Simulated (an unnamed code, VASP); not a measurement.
# TiTe2: VASP beside the unnamed code, part 2 of 2

One calculation is typed for both programs; each brings its own data sets. How far apart do they land? The cell is taken from a series of runs on this material, whose earlier steps may have relaxed, scaled, displaced or heated it; both programs get it as it stands.

VASP 6.6.1 and the unnamed code.

So far: The structure; VASP: zone-centre phonons, PBE, pair 1.

## Step 3: unnamed code: zone-centre phonons, PBE, pair 1

Level of this step: the unnamed code beside VASP: Kohn-Sham DFT, plane waves, PBE (unnamed code).

The unnamed code runs on its PAW soft_1 files.

The same cell, functional, mesh and smearing now go to the unnamed code, which takes its cutoff from its data sets.

input.yaml

```yaml
crystal:
  lattice:
    - [3.7478685862, 0.0, 0.0]
    - [-1.8739342931, 3.4080368761, 0.0]
    - [0.0, 0.0, 31.0]
  atoms:
    - { symbol: Ti, position: [0.3359056123, 0.6718112245, 0.3225806452] }
    - { symbol: Te, position: [0.6653805272, 0.3307610543, 0.3793758064] }
    - { symbol: Te, position: [0.6653805272, 0.3307610543, 0.265785484] }
  periodic: [true, true, false]
kpoints:
  mp_grid: { grid: [12, 12, 1] }
hamiltonian:
  xc: pbe
  pseudopotentials: { kind: paw, paw: { folder: soft_1 } }
scf:
  occupations: { method: gaussian, width: 0.01 }
output:
  eigenvalues: true
phonons:
  method: dfpt
```

Launch:

```
$ dft run input.yaml --threads 4 --pin off --max-ram 16384MiB --backend cpu --events-out ev --progress --plain --runs-dir out
```

Numbers of over 12 decimals in the logs are rounded to 6 here.

The program printed:

```text
Warning: crystal.symmetry: narrowed to the stabiliser of the run's FFT grids — unitary ops 4 → 2. A phonons.method: dfpt run fills in the rows of the dynamical matrix that it does not solve by its symmetry operations, which is exact only for operations that map its FFT grids onto themselves: filled in by any other, the frequencies could depend on the order in which like atoms are typed, or, by more than the grids' own error, on where the crystal sits among the grids' points. Excluded: 2 operations. The run can therefore solve more perturbations, solve them on more k-points, or both, and cost more. [rest of the remark cut]
Engine: dft, aarch64-unknown-linux-gnu
Pseudopotentials: kind: paw
Pseudopotential: Ti, paw, valence charge 12, recommended cutoff 420 eV (normal), soft_1/Ti.paw
Pseudopotential: Te, paw, valence charge 16, recommended cutoff 420 eV (normal), soft_1/Te.paw
Functional definition: PBE
  parameter kappa = 0.804
  parameter beta = 0.066725
  exchange = pbe_x(kappa = kappa, mu = beta*pi^2/3)
  correlation = pbe_c(beta = beta)
Crystal: 3 atoms, lattice volume = 395.959 Å³
Basis set: ecut = 420 eV, 7775 PW (Γ), exchange–correlation on 54×54×432 points (8 copies of the dense FFT grid, shifted against one another)
Bands: 27, of which v1, the nominal top of the filled ones, is band 22 counted from 1 (21 counted from 0)
Symmetry: 4 space group operations
k-points: 43 of 144 (irreducible under 2 space group operations, time reversal used)
Non-local potential: Ti, projectors of the file, l = 0: 3, l = 1: 2, l = 2: 3, l = 3: 1
Non-local potential: Te, projectors of the file, l = 0: 2, l = 1: 2, l = 2: 2, l = 3: 1
PAW form: soft (Blöchl's): semilocal exchange-correlation on the pseudo side does not see the compensation charge
PAW one-centre angular grid: Ti, 590 points (default); XC on 64 Gauss nodes
PAW one-centre angular grid: Te, 590 points (default); XC on 64 Gauss nodes
Initial density: superposition of atomic densities (neutral atoms: chi_scale 0, normalization atom)
Initial wavefunctions: pseudopotential atomic-orbital guess
Functional: x = pbe(κ = 0.804, μ = 0.219515), c = pbe(β = 0.066725)
iter 1 solved again at ethr=2.42e-3 eV; its pass at ethr=3.10e-3 eV (dr2=1.07e0 eV) is discarded
SCF iter   1: F=—  HF=-16461.703610 eV  |F-HF|=—  |Δ(HF+E_count)|=         —  Δρ=1.51e-2  dr2=1.07e0  ethr=2.42e-3  ⟨swp⟩=1.4  Hψ=9984  notcnv=0
preconditioner: auto → Resta (q_TF=auto, 1.892 Å⁻¹)  ε∞=2.5  [insulator: Δε(μ)=0.176 eV  Ē_g=6.039 eV  σ=0.010 eV  W_gap=1.00  n_scr=28 (ndim 8)  ℏωp=7.5 eV  f_vac=0.747  D(μ)=0.00/eV (n_scr^D=0)  ε∞_Penn≈2.5  vacuum switching on, ρ_ref=2.6e-3 e/Å³]
SCF iter   2: F=—  HF=-16461.512011 eV  |F-HF|=—  |Δ(HF+E_count)|=   1.92e-1  Δρ=7.57e-3  dr2=2.61e-1  ethr=2.42e-3  ⟨swp⟩=3.1  Hψ=2138  notcnv=0
SCF iter   3: F=—  HF=-16461.611723 eV  |F-HF|=—  |Δ(HF+E_count)|=   9.97e-2  Δρ=1.17e-2  dr2=1.22e0  ethr=5.94e-4  ⟨swp⟩=4.2  Hψ=2314  notcnv=0  defer=8  recentre
SCF iter   4: F=—  HF=-16461.495376 eV  |F-HF|=—  |Δ(HF+E_count)|=   1.16e-1  Δρ=2.37e-3  dr2=2.08e-2  ethr=5.94e-4  ⟨swp⟩=3.9  Hψ=2241  notcnv=0  defer=43
SCF iter   5: F=—  HF=-16461.495598 eV  |F-HF|=—  |Δ(HF+E_count)|=   2.22e-4  Δρ=4.08e-4  dr2=4.76e-4  ethr=4.72e-5  ⟨swp⟩=3.7  Hψ=2327  notcnv=0  defer=43
SCF iter   6: F=—  HF=-16461.495821 eV  |F-HF|=—  |Δ(HF+E_count)|=   2.23e-4  Δρ=7.95e-5  dr2=4.01e-5  ethr=1.08e-6  ⟨swp⟩=3.6  Hψ=2580  notcnv=0  defer=43
SCF iter   7: F=—  HF=-16461.495826 eV  |F-HF|=—  |Δ(HF+E_count)|=   4.66e-6  Δρ=2.72e-5  dr2=2.98e-6  ethr=9.12e-8  ⟨swp⟩=3.7  Hψ=2353  notcnv=0  defer=43
SCF iter   8: F=—  HF=-16461.495894 eV  |F-HF|=—  |Δ(HF+E_count)|=   6.79e-5  Δρ=6.59e-6  dr2=2.82e-7  ethr=6.77e-9  ⟨swp⟩=3.8  Hψ=2506  notcnv=0  defer=43
SCF iter   9: F=—  HF=-16461.495893 eV  |F-HF|=—  |Δ(HF+E_count)|=   1.93e-8  Δρ=1.60e-6  dr2=1.28e-8  ethr=6.40e-10  ⟨swp⟩=3.0  Hψ=2387  notcnv=0  defer=43
SCF iter  10: F=—  HF=-16461.495893 eV  |F-HF|=—  |Δ(HF+E_count)|=   4.23e-9  Δρ=5.80e-7  dr2=1.82e-9  ethr=2.91e-11  ⟨swp⟩=3.8  Hψ=2571  notcnv=0  defer=43
SCF iter  11: F=—  HF=-16461.495893 eV  |F-HF|=—  |Δ(HF+E_count)|=  4.00e-10  Δρ=1.46e-7  dr2=2.73e-10  ethr=4.13e-12  ⟨swp⟩=2.5  Hψ=1467  notcnv=0  defer=43
SCF iter  12: F=—  HF=-16461.495893 eV  |F-HF|=—  |Δ(HF+E_count)|=  3.27e-11  Δρ=3.86e-8  dr2=1.10e-11  ethr=1.00e-12  ⟨swp⟩=2.6  Hψ=1450  notcnv=0  defer=43
SCF iter  13: F=-16461.495893 eV  HF=-16461.495893 eV  |F-HF|=3.27e-11  |Δ(HF+E_count)|=  4.73e-11  Δρ=1.48e-8  dr2=9.98e-13  ethr=1.00e-12  ⟨swp⟩=17.9  Hψ=7696  notcnv=0
SCF 1 converged in 13 iterations: F = -16461.495893 eV  dr2 = 9.98e-13
  greatest PAW one-centre occupation: 0.999 electrons in one spin orbital (limit 2), on the Ti atom at site 0 (counted from 0), in its partial waves of l = 0
DFPT response loops at Γ: preconditioner auto → none (the input reference at scf.mixing.eps_inf says where Resta's filter doesn't serve); β = 0.50; Broyden in place of MSR1
SCF converged after 13 iterations
Free energy (F): -16461.495893 eV
Harris-Foulkes:  -16461.495893 eV  (|F-HF|=3.27e-11)
Internal energy: -16461.495893 eV  (E = F + TS)
E sigma→0 (E₀):  -16461.495893 eV
Fermi energy:    -5.306808 eV
--- Per-component energies (eV) ---
  E_band       = -1334.053840
  E_kinetic    = 622.089358
  E_local      = -85525.750593  (includes V_loc(G=0)·N_el)
  E_nonlocal   = 193.274467
  E_hartree    = 42345.373354
  E_xc         = -359.453882
  E_vxc        = -347.103349  (∫ρ·V_xc dr)
  E_paw        = -10385.614929  (= ΣΔE_a)
  E_vpaw       = -967.310627  (= ΣTr[D̂ρ^β])
  E_aug_tail   = 0.000105  (compensation charges beyond the density's cutoff)
  E_ewald      = 36648.586225
  E_smearing   = -0.000000  (= −TS)
  E_closure    = 0.000000  (closes the sum)
  Σ components = -16461.495893   (vs F -16461.495893, Δ=0.00e0)
--- Band table (eV; the first three rows and the last of 43) ---
  k-point 0: bands = [... 18 lower, -6.1287, -6.0933, -5.6372, -5.4041, -4.4410, -2.8752, -2.8219, -2.7013, ... 1 higher]
  k-point 1: bands = [... 18 lower, -6.2066, -6.0980, -5.6712, -5.4934, -4.4982, -3.0857, -3.0820, -2.6408, ... 1 higher]
  k-point 2: bands = [... 18 lower, -6.5837, -6.0122, -5.7907, -5.7141, -4.6885, -3.4123, -3.2956, -2.9393, ... 1 higher]
  k-point 42: bands = [... 18 lower, -7.8690, -7.3584, -7.2139, -5.8071, -4.9003, -3.6949, -3.5643, -3.1182, ... 1 higher]
--- Phonons (Γ-DFPT): 9 representative perturbations + reference, on 43 of 144 k-points (Σ response iterations 40) ---
  ASR residual: 6.504e-5 → 0.000e0 eV/Å²; symmetrization residual: 4.574e-5 eV/Å²
  The last average, over the group as it would stand without the narrowing to the FFT grids, took up to 6.557e-6 eV/Å² of the zone centre's force constants
  ASR residual per site (eV/Å²): 6.50e-5 3.70e-5 2.41e-5
  Γ frequencies (cm⁻¹): 0.00 0.00 0.00 45.81 52.88 145.15 183.22 198.05 237.89
  non-analytic LO–TO correction: not included (Born effective charges unavailable; polar crystals: no LO–TO splitting at Γ)
```

Wall time 2.4 min (4 threads of Arm Neoverse V1, shared host); peak memory 1.8 GiB.

## Step 4: Comparison

Known differences besides the potentials themselves: the unnamed code cuts the interaction across the vacuum, VASP repeats the sheet without a dipole correction; the data sets hold 44 valence electrons in the unnamed code (on its PAW soft_1 files) and 24 in VASP; the cutoff is 420 eV in the unnamed code and 500 eV in VASP. Total energies have different zeros and are not compared.

Both answers:

```csv
quantity,unnamed code,VASP,difference
optical mode 1 (cm⁻¹),45.8,45.4,+0.4
optical mode 2 (cm⁻¹),52.9,52.5,+0.67 %
optical mode 3 (cm⁻¹),145.2,145.4,-0.14 %
optical mode 4 (cm⁻¹),183.2,183.4,-0.12 %
optical mode 5 (cm⁻¹),198.1,198.2,-0.06 %
optical mode 6 (cm⁻¹),237.9,237.5,+0.16 %
```

Modes are paired by rising frequency, not by their patterns, so a pair may set unlike modes beside each other; they are those without the splitting of longitudinal modes. Where the cell holds vacuum, a pressure given here is an average over it and none of the material.

## Step 5: unnamed code: zone-centre phonons, PBE, pair 2

Second derivatives magnify differences that forces hide, and they need a tight electronic threshold.

The cell is taken from a series of runs on this material, whose earlier steps may have relaxed, scaled, displaced or heated it; both programs get it as it stands.

input.yaml, the sections that differ from step 3:

```yaml
crystal:
  lattice:
    - [3.8603046438, 0.0, 0.0]
    - [-1.9301523219, 3.3431218879, 0.0]
    - [0.0, 0.0, 31.0]
  atoms:
    - { symbol: Ti, position: [0.3333333333, 0.6666666667, 0.3225806452] }
    - { symbol: Te, position: [0.6666666667, 0.3333333333, 0.3792064133] }
    - { symbol: Te, position: [0.6666666667, 0.3333333333, 0.265954877] }
  periodic: [true, true, false]
scf:
  occupations: { method: fixed }
# kpoints, hamiltonian, output, phonons: as in step 3
```

The program printed:

```text
[...]
Crystal: 3 atoms, lattice volume = 400.070 Å³
Basis set: ecut = 420 eV, 7879 PW (Γ), exchange–correlation on 54×54×432 points (8 copies of the dense FFT grid, shifted against one another)
Bands: 27, of which v1, the nominal top of the filled ones, is band 22 counted from 1 (21 counted from 0)
Symmetry: 12 space group operations
[...]
k-point 2: bands = [... 18 lower, -6.5040, -6.2278, -5.9165, -5.7147, -4.6537, -3.3485, -3.3404, -3.1459, ... 1 higher]
  k-point 42: bands = [... 18 lower, -7.9212, -7.4203, -7.2053, -5.8587, -4.8778, -3.8542, -3.5940, -3.1134, ... 1 higher]
[...]
ASR residual: 1.328e-4 → 0.000e0 eV/Å²; symmetrization residual: 6.027e-5 eV/Å²
[...]
ASR residual per site (eV/Å²): 1.33e-4 6.91e-5 6.33e-5
  Γ frequencies (cm⁻¹): 0.00 0.00 0.00 48.81 48.81 145.53 194.16 194.16 234.37
[...]
[key lines of the parts left out:]
SCF converged after 13 iterations
Free energy (F): -16461.497790 eV
Fermi energy:    -5.567647 eV
```

Run time: 97 s. Hardware: 4 threads of Arm Neoverse V1, shared host; peak memory 1.9 GiB.

## Step 6: VASP: zone-centre phonons, PBE, pair 2

The same cell, functional and mesh now go to VASP, with its own data sets.

INCAR

```
SYSTEM = TiTe2
PREC = Accurate
ENCUT = 500
EDIFF = 1E-08
NELM = 120
ISMEAR = 0
SIGMA = 0.01
LREAL = .FALSE.
ALGO = Normal
GGA = PE
NBANDS = 18
LASPH = .TRUE.
LORBIT = 11
LWAVE = .FALSE.
LCHARG = .FALSE.
ISIF = 2
IBRION = 8
GGA_COMPAT = .FALSE.
EFERMI = MIDGAP
NELMDL = -8
KPAR = 2
```

POSCAR

```
TiTe2
1.0
    3.8603046438      0.0000000000      0.0000000000
   -1.9301523219      3.3431218879      0.0000000000
    0.0000000000      0.0000000000     31.0000000000
Ti Te
1 2
Direct
    0.3333333333      0.6666666667      0.3225806452
    0.6666666666      0.3333333334      0.3792064133
    0.6666666666      0.3333333334      0.2659548770
```

KPOINTS

```
Automatic mesh
0
Gamma
12 12 1
0 0 0
```

PAW data sets: Ti_sv and Te (PBE family, release 64).

Launch:

```
$ mpirun -np 2 vasp_std
```

The program printed:

```text
[... set-up lines as in an earlier step ...]
 entering main loop
       N       E                     dE             d eps       ncg     rms          rms(c)
DAV:   1     0.145498361857E+03    0.14550E+03   -0.97697E+03   836   0.927E+02
DAV:   2     0.327064492609E+00   -0.14517E+03   -0.14282E+03   926   0.215E+02
DAV:   3    -0.173004599540E+02   -0.17628E+02   -0.17563E+02  1308   0.701E+01
DAV:   4    -0.183601837718E+02   -0.10597E+01   -0.10556E+01   952   0.161E+01
[...]
DAV:  31    -0.158330330688E+02   -0.42906E-07    0.71875E-10   418   0.863E-05    0.450E-05
DAV:  32    -0.158330330830E+02   -0.14209E-07    0.79749E-10   410   0.925E-05    0.130E-05
DAV:  33    -0.158330330925E+02   -0.94528E-08    0.87582E-10   412   0.325E-05
   1 F= -.15833033E+02 E0= -.15833033E+02  d E =0.000000E+00
 Linear response reoptimize wavefunctions to high precision
DAV:   1    -0.158330330943E+02   -0.18399E-08    0.95112E-10   468   0.163E-05
DAV:   2    -0.158330330943E+02    0.47294E-10    0.96315E-10   400   0.674E-06
 Linear response DOF=           4
 Linear response progress:
[...]
RMM:  12    -0.427198840651E-01   -0.76185E-08    0.21683E-07  7222   0.279E-04    0.202E-05
RMM:  13    -0.427198999310E-01   -0.15866E-07   -0.95803E-08  7212   0.151E-04    0.118E-05
RMM:  14    -0.427199056258E-01   -0.56948E-08    0.56049E-08  7028   0.889E-05    0.440E-06
 first order change of Fermi-energy  -0.47806E+00
 force on displaced ion       2 direction 1 :  -1.946   0.002   0.003
 Linear response progress:
  Degree of freedom:   4/  4
       N       E                     dE             d eps       ncg     rms          rms(c)
RMM:   1    -0.792304839826E-01   -0.79230E-01    0.36352E-02  1585   0.112E+00
RMM:   2    -0.782121169439E-01    0.10184E-02   -0.44377E-03  1472   0.315E-01    0.108E-01
RMM:   3    -0.784062706980E-01   -0.19415E-03   -0.10611E-03  1306   0.230E-01    0.134E-01
RMM:   4    -0.781555428233E-01    0.25073E-03   -0.32579E-04  1301   0.164E-01    0.449E-02
[...]
RMM:  16    -0.782110407636E-01   -0.11461E-07   -0.12494E-07  1674   0.789E-05    0.108E-05
RMM:  17    -0.782110535459E-01   -0.12782E-07   -0.10466E-07  1548   0.676E-05    0.131E-05
RMM:  18    -0.782110597163E-01   -0.61704E-08   -0.96813E-08  1610   0.343E-05    0.452E-06
 first order change of Fermi-energy   0.66260E+00
 force on displaced ion       2 direction 3 :   0.000   0.000  -7.031
 Linear response finished
```

Hardware: 2 MPI ranks of Intel Xeon 6975P-C (Granite Rapids), shared host.

Parts of OUTCAR (step 6):

```text
  Total       -1.6035532     -1.6035532      0.0391805      0.0000000      0.0000000      0.0000000
  in kB       -6.4218252     -6.4218252      0.1569079      0.0000000      0.0000000      0.0000000
  external PRESSURE =      -4.2289142 kB  Pullay stress =       0.0000000 kB

 POSITION                                       TOTAL-FORCE (eV/Angst)
 -----------------------------------------------------------------------------------
     -0.00000      2.22875     10.00000        -0.000000      0.000000     -0.000000
      1.93015      1.11437     11.75540         0.000000      0.000000      0.014728
      1.93015      1.11437      8.24460         0.000000      0.000000     -0.014728
 -----------------------------------------------------------------------------------
    total drift:                                0.000001     -0.000001     -0.000046

[... 2 further parts left out ...]
```

## Step 7: Differences

What differs besides the data sets and the points named for the pairs above, as far as they apply: fixed occupations in the unnamed code, narrow Gaussian smearing in VASP; the data sets hold 44 valence electrons in the unnamed code (on its PAW soft_1 files) and 24 in VASP. Total energies have different zeros and are not compared.

The two programs side by side:

```csv
quantity,unnamed code,VASP,difference
optical mode 1 to 2 (cm⁻¹),48.8,48.3,+0.5
optical mode 3 (cm⁻¹),145.5,145.7,-0.15 %
optical mode 4 to 5 (cm⁻¹),194.2,194.5,-0.18 %
optical mode 6 (cm⁻¹),234.4,235.0,-0.28 %
```

Modes are paired by rising frequency, not by their patterns, so a pair may set unlike modes beside each other; they are those without the splitting of longitudinal modes. Where the cell holds vacuum, a pressure given here is an average over it and none of the material.

## Step 8: Results

```
r.m.s. difference of the optical zone-centre modes, each program's sorted by frequency (zone-centre phonons, PBE, pair 1) : 0.30 cm⁻¹
difference in optical mode 2 (zone-centre phonons, PBE, pair 1)                                                           : +0.7 %
r.m.s. difference of the optical zone-centre modes, each program's sorted by frequency (zone-centre phonons, PBE, pair 2) : 0.46 cm⁻¹
```

The r.m.s. difference of the optical zone-centre modes, each program's sorted by frequency is 0.30 cm⁻¹ (zone-centre phonons, PBE, pair 1). The data sets hold unlike numbers of valence electrons (44 in the unnamed code and 24 in VASP), so part of the differences may come from the potentials. Among the rows given in per cent, the largest difference of the zone-centre phonons, PBE, pair 1 pair is in optical mode 2, +0.7 %. How closely two codes agree says nothing of how well the functional describes the real material.

[Lines on the potential files, build, host, timing and source positions are cut from VASP's logs without a mark.]

[Logs are printed without paths, hosts, clocks, repeated set-up lines and the standing remarks that a program may print on its own settings, such as how far it seeks lower states.]

[Hosts, paths, dates, database ids (printed as entryN), source tags and the programs' standing remarks are cut or masked in the printed files.]

[VASP runs that did not converge can be left out without a line of their own.]
